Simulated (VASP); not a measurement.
A convergence study with VASP on KTaO3 (cubic perovskite): one setting is varied, all else stays as given below, so the limit is that of these other settings.

```
CELL_PARAMETERS angstrom
      3.99000     0.00000     0.00000
      0.00000     3.99000     0.00000
      0.00000     0.00000     3.99000
ATOMIC_POSITIONS crystal
  K  0.00000 0.00000 0.00000
  Ta 0.50000 0.50000 0.50000
  O  0.50000 0.00000 0.50000
  O  0.00000 0.50000 0.50000
  O  0.50000 0.50000 0.00000
```

These are PBEsol GGA, VASP's PBE PAW potentials (set 64) (plane waves; VASP 6.6.1) values and carry that method's errors. The tightest run used: 700 eV cut-off, 14×14×14 Γ-centred mesh, tetrahedra with Blöchl corrections, potentials K_sv Ta_pv O.

Gaps are read on the run's mesh, which can miss a band edge.

Q: The settings run are 3×3×3 mesh; 4×4×4 mesh; 5×5×5 mesh; 6×6×6 mesh; 7×7×7 mesh; 8×8×8 mesh; 9×9×9 mesh; 10×10×10 mesh; 11×11×11 mesh; 12×12×12 mesh; 13×13×13 mesh; 14×14×14 mesh. From which on does the energy per atom stay within 0.001 eV/atom of the tightest run?

A: From 6×6×6 mesh on: it is off by 0.0002 there and by no more than 0.001 in any finer run, while 5×5×5 mesh is off by 0.0011.
```tsv
setting	E (eV/atom)	pressure (GPa)	gap on the mesh (eV)	irreducible k-points	difference judged (eV/atom)
3×3×3 mesh	-8.5583	0.10	2.301	4	0.0292
4×4×4 mesh	-8.5822	-0.13	2.066	10	0.0053
5×5×5 mesh	-8.5864	-0.16	2.194	10	0.0011
6×6×6 mesh	-8.5873	-0.16	2.084	20	0.0002
7×7×7 mesh	-8.5875	-0.17	2.144	20	0.0000
8×8×8 mesh	-8.5875	-0.17	2.085	35	0.0000
9×9×9 mesh	-8.5875	-0.16	2.122	35	0.0000
10×10×10 mesh	-8.5875	-0.17	2.085	56	0.0000
11×11×11 mesh	-8.5875	-0.16	2.110	56	0.0000
12×12×12 mesh	-8.5875	-0.16	2.085	84	0.0000
13×13×13 mesh	-8.5875	-0.16	2.103	84	0.0000
14×14×14 mesh	-8.5875	-0.16	2.085	120	0.0000
```

The compound is KTaO3 in the cubic perovskite structure. The cell was not relaxed at this level.
